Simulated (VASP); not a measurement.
# CoGe (P4/mmm) in VASP: single point with r2SCAN

Aim: the single point of CoGe with r2SCAN.

Program: VASP 6.6.1. These are calculated values, not measurements. Logs are shortened: lines on timing, memory, paths and dates and some standing lists are left out, and cuts for length are marked.

## 1. The cell of the first run

Symmetry: P4/mmm, No. 123, tetragonal system. The conventional cell has a = 2.862 Å, b = 2.862 Å, c = 2.892 Å, α = 90.00°, β = 90.00°, γ = 90.00°. Within 3.3 Å of Co (site symmetry 4/mmm) lie 8 Ge at 2.49 Å and 6 Co at 2.86 to 2.89 Å. Within 3.3 Å of Ge (site symmetry 4/mmm) lie 8 Co at 2.49 Å and 6 Ge at 2.86 to 2.89 Å.

## 2. Single point, r2SCAN, collinear spin, antiferromagnetic start

The input, POSCAR:

```
CoGe
1.0
    2.8616935883      0.0000000000      0.0000000000
    0.0000000000      2.8616935883      0.0000000000
    0.0000000000      0.0000000000      5.7838214939
Co Ge
2 2
Direct
    1.0000000000      0.0000000000      0.0000000000
    1.0000000000      0.0000000000      0.5000000000
    0.5000000000      0.5000000000      0.2500000000
    0.5000000000      0.5000000000      0.7500000000
```

The input, INCAR.step1:

```
PREC = Accurate
ENCUT = 520
ISMEAR = 0
SIGMA = 0.1
LREAL = F
LASPH = T
NELM = 150
ISPIN = 2
MAGMOM = 2 -2 0 0
LMAXMIX = 4
NBANDS = 35
GGA = PE
ALGO = Normal
EDIFF = 1E-4
LWAVE = T
LCHARG = F
```

The input, INCAR.step2:

```
PREC = Accurate
ENCUT = 520
EDIFF = 1E-6
ISMEAR = 0
SIGMA = 0.1
LREAL = F
LASPH = T
NELM = 150
ALGO = Normal
ISIF = 2
LWAVE = F
LCHARG = F
ISPIN = 2
MAGMOM = 2 -2 0 0
LORBIT = 11
LMAXMIX = 4
METAGGA = R2SCAN
LMIXTAU = T
NBANDS = 35
ISTART = 1
```

The input, KPOINTS:

```
Automatic mesh
0
Gamma
  14 14 7
```

Potentials or basis: VASP PAW PBE potentials, release 64 (Co, Ge_d).

Command:

```
$ cat potpaw_PBE.64/Co/POTCAR potpaw_PBE.64/Ge_d/POTCAR > POTCAR
$ cp INCAR.step1 INCAR
$ mpirun -np 1 vasp_std > vasp.out
$ cp INCAR.step2 INCAR
$ mpirun -np 1 vasp_std > vasp.out
```

OUTCAR:

```text
PREC = Accurate
   ENCUT = 520
   EDIFF = 1E-6
   ISMEAR = 0
   LREAL = F
   LASPH = T
   NELM = 150
   ISIF = 2
   ISPIN = 2
   LORBIT = 11
   METAGGA = R2SCAN
   ISTART = 1

 ion  position               nearest neighbor table
   1  0.000  0.000  0.000-   3 2.49   4 2.49   3 2.49   4 2.49   3 2.49   4 2.49   3 2.49   4 2.49
                             2 2.89   2 2.89
   2  0.000  0.000  0.500-   3 2.49   4 2.49   3 2.49   4 2.49   3 2.49   4 2.49   3 2.49   4 2.49
                             1 2.89   1 2.89
   3  0.500  0.500  0.250-   1 2.49   2 2.49   1 2.49   2 2.49   1 2.49   2 2.49   1 2.49   2 2.49
                             4 2.89   4 2.89
   4  0.500  0.500  0.750-   1 2.49   2 2.49   1 2.49   2 2.49   1 2.49   2 2.49   1 2.49   2 2.49
                             3 2.89   3 2.89
[... 7 lines left out ...]
 A1 = (   2.8616935883,   0.0000000000,   0.0000000000)
 A2 = (   0.0000000000,   2.8616935883,   0.0000000000)
 A3 = (   0.0000000000,   0.0000000000,   5.7838214939)

Analysis of symmetry for initial positions (statically):
=====================================================================
 Subroutine PRICEL returns following result:

  LATTYP: Found a simple tetragonal cell.
 ALAT       =     2.8616935883
 C/A-ratio  =     1.0105591873
[... 12 lines left out ...]
 Subroutine GETGRP returns: Found 16 space group operations
 (whereof 16 operations were pure point group operations)
 out of a pool of 16 trial point group operations.

The static configuration has the point symmetry D_4h.

Analysis of symmetry for dynamics (positions and initial velocities):
=====================================================================
 Subroutine PRICEL returns following result:

  LATTYP: Found a simple tetragonal cell.
 ALAT       =     2.8616935883
 C/A-ratio  =     1.0105591873
[... 12 lines left out ...]
 Subroutine GETGRP returns: Found 16 space group operations
 (whereof 16 operations were pure point group operations)
 out of a pool of 16 trial point group operations.

The dynamic configuration has the point symmetry D_4h.

Analysis of structural, dynamic, and magnetic symmetry:
=====================================================================
 Subroutine PRICEL returns following result:

  LATTYP: Found a simple tetragonal cell.
 ALAT       =     2.8616935883
 C/A-ratio  =     1.0105591873
[... 12 lines left out ...]
 Subroutine GETGRP returns: Found 16 space group operations
 (whereof 16 operations were pure point group operations)
 out of a pool of 16 trial point group operations.

The overall configuration has the point symmetry D_4h.

 Subroutine INISYM returns: Found 16 space group operations
 (whereof 16 operations are pure point group operations),
 and found     2 'primitive' translations

[... 125 lines left out ...]
 spin polarized calculation
 Gauss-broadening in eV      SIGMA  =   0.10
  energy-cutoff  :      520.00
  volume of cell :       47.37
 maximum number of plane-waves:      1302
 NGX is ok and might be reduce to    24
   NGX = 11   NGY = 11   NGZ = 21

 number of electron      45.9999991 magnetization       0.0000000

 number of electron      45.9999991 magnetization      -0.0000000

 Free energy of the ion-electron system (eV)
  ---------------------------------------------------
  ext. energy  EPLUGINS =         0.00000000
  ---------------------------------------------------
  free energy    TOTEN  =       -53.68875344 eV

  energy without entropy =      -53.68002946  energy(sigma->0) =      -53.68439145

 E-fermi :  11.3141     XC(G=0): -14.7868

 val. band max:       11.3097845838   @ k =   0.3571   0.2857   0.0000
 cond. band min:      11.3186684646   @ k =   0.2857   0.2143   0.2857
 fundamental gap:      0.0088838807
 Fermi energy:        11.3141307406

 spin component 1

 k-point     1 :       0.0000    0.0000    0.0000
  band No.  band energies     occupation
      1     -14.7617      1.00000
      2     -14.7487      1.00000
      3     -14.7485      1.00000
      4     -14.6461      1.00000
      5     -14.6461      1.00000
      6     -14.6176      1.00000
[... 901 lines left out ...]
     34      25.4799      0.00000
     35      26.3664      0.00000

 [... further k-points ...]

 spin component 2

 k-point     1 :       0.0000    0.0000    0.0000
  band No.  band energies     occupation
      1     -14.7617      1.00000
      2     -14.7487      1.00000
      3     -14.7485      1.00000
      4     -14.6461      1.00000
      5     -14.6461      1.00000
      6     -14.6176      1.00000
[... 901 lines left out ...]
     34      25.4799      0.00000
     35      26.3664      0.00000

 [... further k-points ...]

------------------------ aborting loop because EDIFF is reached ----------------------------------------

  FORCE on cell =-STRESS in cart. coord.  units (eV):
  Direction    XX          YY          ZZ          XY          YZ          ZX
  --------------------------------------------------------------------------------------
  -------------------------------------------------------------------------------------
  Total        1.2168852      1.2168852      2.1180279      0.0000000      0.0000000      0.0000000
  in kB       41.1622444     41.1622444     71.6442137      0.0000000      0.0000000      0.0000000
  external PRESSURE =      51.3229008 kB  Pullay stress =       0.0000000 kB

 VOLUME and BASIS-vectors are now :
 -----------------------------------------------------------------------------
  energy-cutoff  :      520.00
  volume of cell :       47.37
      direct lattice vectors                 reciprocal lattice vectors
     2.861693588  0.000000000  0.000000000     0.349443422  0.000000000  0.000000000
     0.000000000  2.861693588  0.000000000     0.000000000  0.349443422  0.000000000
     0.000000000  0.000000000  5.783821494     0.000000000  0.000000000  0.172896069

 POSITION                                       TOTAL-FORCE (eV/Angst)
 -----------------------------------------------------------------------------------
      0.00000      0.00000      0.00000         0.000000      0.000000      0.000000
      0.00000      0.00000      2.89191         0.000000      0.000000      0.000000
      1.43085      1.43085      1.44596        -0.000000      0.000000     -0.000000
      1.43085      1.43085      4.33787        -0.000000      0.000000     -0.000000
 -----------------------------------------------------------------------------------
    total drift:                                0.000000     -0.000000     -0.000000

  FREE ENERGIE OF THE ION-ELECTRON SYSTEM (eV)
  ---------------------------------------------------
  free  energy   TOTEN  =       -53.6887534357 eV

  energy  without entropy=      -53.6800294553  energy(sigma->0) =      -53.68439145

 total charge

# of ion       s       p       d       tot
------------------------------------------
    1        0.414   0.519   7.515   8.448
    2        0.414   0.519   7.515   8.448
    3        1.091   1.247  10.147  12.485
    4        1.091   1.247  10.147  12.485
--------------------------------------------------
tot          3.012   3.532  35.323  41.866

 magnetization (x)

# of ion       s       p       d       tot
------------------------------------------
    1        0.007  -0.005   0.956   0.958
    2       -0.007   0.005  -0.956  -0.958
    3        0.000   0.000   0.000   0.000
    4        0.000   0.000   0.000   0.000
--------------------------------------------------
tot          0.000   0.000   0.000   0.000
```

OUTCAR.step1:

```text
PREC = Accurate
   ENCUT = 520
   ISMEAR = 0
   LREAL = F
[... 2110 lines left out ...]
      0.00000      0.00000      0.00000        -0.000000      0.000000     -0.000000
      0.00000      0.00000      2.89191        -0.000000      0.000000      0.000000
      1.43085      1.43085      1.44596         0.000000     -0.000000     -0.000000
      1.43085      1.43085      4.33787        -0.000000     -0.000000     -0.000000
 -----------------------------------------------------------------------------------
    total drift:                                0.000000     -0.000000     -0.000000

  FREE ENERGIE OF THE ION-ELECTRON SYSTEM (eV)
  ---------------------------------------------------
  free  energy   TOTEN  =       -23.0796376012 eV

  energy  without entropy=      -23.0573174232  energy(sigma->0) =      -23.06847751
```

OSZICAR.step1:

```text
N       E                     dE             d eps       ncg     rms          rms(c)
DAV:   1     0.345812271246E+03    0.34581E+03   -0.19496E+04 25233   0.348E+03
DAV:   2     0.290032308862E+02   -0.31681E+03   -0.29483E+03 20176   0.569E+02
DAV:   3    -0.227750515237E+02   -0.51778E+02   -0.49731E+02 20784   0.165E+02
DAV:   4    -0.248568754573E+02   -0.20818E+01   -0.20701E+01 22882   0.394E+01
DAV:   5    -0.249076810117E+02   -0.50806E-01   -0.50793E-01 27985   0.542E+00    0.167E+01
DAV:   6    -0.288641353068E+02   -0.39565E+01   -0.26111E+01 25750   0.647E+01    0.217E+01
DAV:   7    -0.230356788299E+02    0.58285E+01   -0.13399E+01 22246   0.498E+01    0.296E+00
DAV:   8    -0.231070799209E+02   -0.71401E-01   -0.71341E-01 23781   0.604E+00    0.200E+00
DAV:   9    -0.230813285559E+02    0.25751E-01   -0.11309E-01 23714   0.341E+00    0.441E-01
DAV:  10    -0.230799708476E+02    0.13577E-02   -0.69762E-03 22754   0.809E-01    0.209E-01
DAV:  11    -0.230796955330E+02    0.27531E-03   -0.11377E-03 25551   0.365E-01    0.114E-01
DAV:  12    -0.230796376012E+02    0.57932E-04   -0.27241E-04 16753   0.210E-01
   1 F= -.23079638E+02 E0= -.23068478E+02  d E =-.223202E-01  mag=    -0.0000
```

Wall time 49 min (1 thread of Oxide Virtual Turin-like, shared host); peak memory 0.42 GiB.

What came out:

```yaml
Free_energy: -53.6888 eV
Pressure: 5.1 GPa
Band_gap_on_the_k_mesh: zero (filled and empty bands overlap)
Net_moment: 0.00 μB per cell
Site_moments: Co +0.96, -0.96; Ge +0.00 μB
Valence_electrons_inside_the_program's_atomic_spheres: Co 8.45; Ge 12.48
```

Stress tensor (GPa, compression positive):
```
4.12 0.00 0.00
0.00 4.12 0.00
0.00 0.00 7.16
```

Caveat: the cell stands under pressure; the PAW data sets were made with another functional, which shifts forces and pressure a little.
